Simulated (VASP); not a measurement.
A cell of MgSe (rock salt) near equilibrium:

```
CELL_PARAMETERS angstrom
      0.00000     2.75183     2.75183
      2.75183     0.00000     2.75183
      2.75183     2.75183     0.00000
ATOMIC_POSITIONS crystal
  Mg 0.00000 0.00000 0.00000
  Se 0.50000 0.50000 0.50000
```

All values below come from PBE GGA, VASP's PBE PAW potentials (set 64) (plane waves; VASP 6.6.1).

```json
[
 {"run": "as it is", "ΔE (meV/atom)": "0.0", "σxx": "0.03", "σyy": "0.03", "σzz": "0.03", "largest shear component, with its sign (GPa)": "0.00", "largest force (eV/Å)": "0.000", "gap (eV)": "1.75"},
 {"run": "after one change", "ΔE (meV/atom)": "0.2", "σxx": "-0.53", "σyy": "-0.14", "σzz": "-0.14", "largest shear component, with its sign (GPa)": "0.00", "largest force (eV/Å)": "0.000", "gap (eV)": "1.72"}
]
```
Stress is in GPa, positive when the cell is compressed; gaps are those on the k-mesh, and 0.00 means metallic.

**Question.** What was changed between the two runs?
A. biaxial strain of -2.0 % in the xz plane
B. atom 1 (Mg) moved by -0.100 Å along y
C. atom 2 (Se) moved by 0.025 Å along z
D. uniaxial strain of +0.5 % along x

**Answer.** D, uniaxial strain of +0.5 % along x

The compound is MgSe in the rock salt structure.
